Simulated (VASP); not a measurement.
# LiGeN (P1) in VASP: settings compared, part 2 of 2

VASP 6.6.1.

## 4. Single point, r2SCAN

This run uses another cell than the first one, of 12.39 Å³/atom, 0.977 times its volume.

INCAR

```
PREC     = Accurate       # precision mode
ENCUT    = 520            # plane-wave cutoff, eV
EDIFF    = 1E-6           # SCF threshold, eV
ISMEAR   = 0              # smearing method
SIGMA    = 0.1            # smearing width, eV
LREAL    = False          # projectors in reciprocal space
LASPH    = True           # aspherical terms in the spheres
NELM     = 150            # most SCF steps
ALGO     = Normal         # electronic algorithm
ISIF     = 2              # what is computed and relaxed
LWAVE    = False          # write WAVECAR
LCHARG   = False          # write CHGCAR
METAGGA  = R2SCAN         # meta-GGA
LMIXTAU  = True         
KPAR     = 8
```

KPOINTS

```
Automatic mesh
0
Gamma
  6 6 6
```

POSCAR

```
LiGeN                                   
1.0
    4.7163039436     -0.1490591403     -0.3262251374
    0.2098521346      6.0195930775      0.0326012663
    0.4697195852      2.9679518687      5.2203319922
  Li              Ge              N             
     4     4     4
Direct
     0.0102747724306318    0.4618673166971206    0.0778598668067642
     0.0102976710265401    0.4621218384581086    0.5777793458520039
     0.0103142404958524    0.9620588032762459    0.5778957616119779
     0.0103056642406594    0.9619358877073388    0.0777990547713630
     0.5302656199691250    0.7964544459223866    0.4118282445975149
     0.5303039818446573    0.7964541630185626    0.9118077117002233
     0.5302555754459874    0.2964581590727680    0.9118141971014018
     0.5302758458114254    0.2964408709961968    0.4118279692101317
     0.7430375242713486    0.6294299553178446    0.7449249856289968
     0.7429923065366778    0.6294241457555177    0.2449343006739698
     0.7430053374212269    0.1294041520707556    0.2449323155662667
     0.7430325805058831    0.1294439117071590    0.7449358564793784
```

Potentials or basis: VASP PAW PBE potentials, release 64 (Li_sv, Ge_d, N).

Run with:

```sh
> cat potpaw_PBE.64/Li_sv/POTCAR potpaw_PBE.64/Ge_d/POTCAR potpaw_PBE.64/N/POTCAR > POTCAR
> mpirun -np 8 vasp_std > vasp.out
```

OUTCAR:

```text
PREC = Accurate
   ENCUT = 520
   EDIFF = 1E-6
   ISMEAR = 0
   LREAL = False
   LASPH = True
   NELM = 150
   ISIF = 2
   METAGGA = R2SCAN

 ion  position               nearest neighbor table
   1  0.010  0.462  0.078-  11 2.15   9 2.15  10 2.15
   2  0.010  0.462  0.578-  12 2.15  10 2.15   9 2.15
   3  0.010  0.962  0.578-   9 2.15  11 2.15  12 2.15
   4  0.010  0.962  0.078-  10 2.15  12 2.15  11 2.15
   5  0.530  0.796  0.412-  10 2.01  11 2.01   9 2.01
   6  0.530  0.796  0.912-   9 2.01  10 2.01  12 2.01
   7  0.530  0.296  0.912-  12 2.01  11 2.01   9 2.01
   8  0.530  0.296  0.412-  11 2.01  10 2.01  12 2.01
   9  0.743  0.629  0.745-   6 2.01   5 2.01   7 2.01   3 2.15   1 2.15   2 2.15
  10  0.743  0.629  0.245-   5 2.01   6 2.01   8 2.01   4 2.15   2 2.15   1 2.15
  11  0.743  0.129  0.245-   8 2.01   5 2.01   7 2.01   1 2.15   3 2.15   4 2.15
  12  0.743  0.129  0.745-   7 2.01   8 2.01   6 2.01   2 2.15   4 2.15   3 2.15

  LATTYP: Found a triclinic cell.
 ALAT       =    10.4338464985
 B/A-ratio  =     0.5773837668
 C/A-ratio  =     2.0517864571
 COS(alpha) =     0.0000821953
 COS(beta)  =     0.4876385350
 COS(gamma) =     0.8660705647

  Lattice vectors:

 A1 = (   0.0500153160,  -9.0712342863,   5.1551294596)
 A2 = (   0.2598674506,  -3.0516412088,   5.1877307259)
 A3 = (  -6.0754473832, -17.8260307521, -10.1796413796)

Analysis of symmetry for initial positions (statically):
=====================================================================
 Subroutine PRICEL returns:
 Original cell was already a primitive cell.

 Routine SETGRP: Setting up the symmetry group for a
 triclinic supercell.

 Subroutine GETGRP returns: Found  1 space group operations
 (whereof  1 operations were pure point group operations)
 out of a pool of  2 trial point group operations.

The static configuration has the point symmetry C_1 .
[... 156 lines left out ...]
  Thomas-Fermi vector in A             =   2.500080
   LORBIT       =      0    0 simple, 1 ext, 2 COOP (PROOUT), +10 PAW based schemes
   METAGGA = R2SCAN    functional components
   LHFCALC =     F    Hartree Fock is set to
   AEXX    =    0.0000 exact exchange contribution
   IVDW    =     0    specifies the selected vdW correction
   LEPSILON=     F    determine dielectric tensor
   LRPA    =     F    only Hartree local field effects (RPA)
 non-spin polarized calculation
 Gauss-broadening in eV      SIGMA  =   0.10
  energy-cutoff  :      520.00
  volume of cell :      148.63
 maximum number of plane-waves:      4030
   NGX = 17   NGY = 23   NGZ = 23

 number of electron      88.0000005 magnetization

 Free energy of the ion-electron system (eV)
  ---------------------------------------------------
  ext. energy  EPLUGINS =         0.00000000
  ---------------------------------------------------
  free energy    TOTEN  =      -106.40516689 eV

  energy without entropy =     -106.40516689  energy(sigma->0) =     -106.40516689

 E-fermi :   4.7968     XC(G=0): -11.1098

 val. band max:        4.2788293322   @ k =   0.5000   0.3333   0.5000
 cond. band min:       5.8608679008   @ k =   0.0000   0.0000   0.0000
 fundamental gap:      1.5820385686
 Fermi energy:         4.7968410886

 k-point     1 :       0.0000    0.0000    0.0000
  band No.  band energies     occupation
      1     -42.3126      2.00000
      2     -42.2971      2.00000
      3     -42.2970      2.00000
      4     -42.2967      2.00000
      5     -20.3533      2.00000
      6     -20.3532      2.00000
[... 1309 lines left out ...]
     51      10.4402      0.00000
     52      11.7047      0.00000

 [... further k-points ...]
[... 5 lines left out ...]
  --------------------------------------------------------------------------------------
  -------------------------------------------------------------------------------------
  Total       -2.6413634     -2.9258640     -2.9972206      0.0219449     -0.0018313      0.0016612
  in kB      -28.4728753    -31.5396815    -32.3088780      0.2365579     -0.0197402      0.0179071
  external PRESSURE =     -30.7738116 kB  Pullay stress =       0.0000000 kB

 VOLUME and BASIS-vectors are now :
 -----------------------------------------------------------------------------
  energy-cutoff  :      520.00
  volume of cell :      148.63
      direct lattice vectors                 reciprocal lattice vectors
     4.716303944 -0.149059140 -0.326225137     0.210774727 -0.007267591 -0.014833378
     0.209852135  6.019593077  0.032601266    -0.001278893  0.166681378 -0.094649457
     0.469719585  2.967951869  5.220331992     0.013179566 -0.001495095  0.191222833

 POSITION                                       TOTAL-FORCE (eV/Angst)
 -----------------------------------------------------------------------------------
      0.18196      3.00981      0.41816        -0.070281      0.015027      0.037946
      0.41694      4.49507      3.02791        -0.072040      0.013941      0.031140
      0.52198      7.50483      3.04481        -0.073137      0.010752      0.031691
      0.28701      6.01983      0.43414        -0.070461      0.016048      0.036281
      2.86148      5.93758      2.00286         0.417663     -0.023430     -0.047340
      3.09651      7.42148      4.61291         0.416530     -0.022706     -0.046239
      2.99136      4.41174      4.59666         0.418985     -0.023366     -0.046867
      2.75659      2.92770      1.98655         0.417453     -0.022643     -0.047084
      3.98638      5.88906      3.66688        -0.346823      0.009460      0.013497
      3.75131      4.40508      1.05678        -0.345182      0.008171      0.012053
      3.64644      1.39516      1.04046        -0.346128      0.010085      0.012719
      3.88144      2.87938      3.65064        -0.346579      0.008660      0.012204
 -----------------------------------------------------------------------------------
    total drift:                               -0.054627      0.051288      0.172355

  FREE ENERGIE OF THE ION-ELECTRON SYSTEM (eV)
  ---------------------------------------------------
  free  energy   TOTEN  =      -106.4051668871 eV

  energy  without entropy=     -106.4051668871  energy(sigma->0) =     -106.40516689
```

OSZICAR:

```text
N       E                     dE             d eps       ncg     rms          rms(c)
DAV:   1     0.109103469614E+04    0.10910E+04   -0.40899E+04 14436   0.403E+03
DAV:   2     0.139226600324E+03   -0.95181E+03   -0.92062E+03 11648   0.108E+03
DAV:   3    -0.964322534169E+02   -0.23566E+03   -0.22985E+03 13688   0.277E+02
[... 14 lines left out ...]
DAV:  18    -0.106405180124E+03   -0.91461E-04   -0.48499E-05 10564   0.460E-02    0.301E-03
DAV:  19    -0.106405158335E+03    0.21789E-04   -0.14885E-05 10752   0.343E-02    0.440E-03
DAV:  20    -0.106405162985E+03   -0.46497E-05   -0.18536E-06  9440   0.160E-02    0.290E-03
DAV:  21    -0.106405167668E+03   -0.46830E-05   -0.18577E-06  8608   0.119E-02    0.107E-03
DAV:  22    -0.106405166887E+03    0.78092E-06   -0.10526E-06  8688   0.129E-02
   1 F= -.10640517E+03 E0= -.10640517E+03  d E =-.727122E-14
```

stdout:

```text
POSCAR found type information on POSCAR LiGeN
 POSCAR found :  3 types and      12 ions
 scaLAPACK will be used
 -----------------------------------------------------------------------------
|                                                                             |
|           W    W    AA    RRRRR   N    N  II  N    N   GGGG   !!!           |
|           W    W   A  A   R    R  NN   N  II  NN   N  G    G  !!!           |
|           W    W  A    A  R    R  N N  N  II  N N  N  G       !!!           |
[... 20 lines left out ...]
 -----------------------------------------------------------------------------

 LDA part: xc-table for (None), standard interpolation
 POSCAR, INCAR and KPOINTS ok, starting setup
 FFT: planning ... GRIDC
 FFT: planning ... GRID_SOFT
 FFT: planning ... GRID
 WAVECAR not read
 entering main loop
```

It took 6.4 min on 8 MPI ranks of AMD EPYC 9R45 (Zen 5), shared host; peak memory 0.78 GiB.

What came out:

- Free energy: -106.4052 eV
- Largest force: 0.422 eV/Å
- Band gap on the k mesh: 1.58 eV

Forces in eV/Å, atoms in the order of the input:
```
Li  -0.070  0.015  0.038
Li  -0.072  0.014  0.031
Li  -0.073  0.011  0.032
Li  -0.070  0.016  0.036
Ge   0.418 -0.023 -0.047
Ge   0.417 -0.023 -0.046
Ge   0.419 -0.023 -0.047
Ge   0.417 -0.023 -0.047
N   -0.347  0.009  0.013
N   -0.345  0.008  0.012
N   -0.346  0.010  0.013
N   -0.347  0.009  0.012
```

Caveat: the cutoff is under 1.25 times the usual one of these potentials, so pressure, stress and relaxed cells hold a basis-set (Pulay) error; the PAW data sets were made with another functional, which shifts forces and pressure a little. A k mesh can miss the band edges.
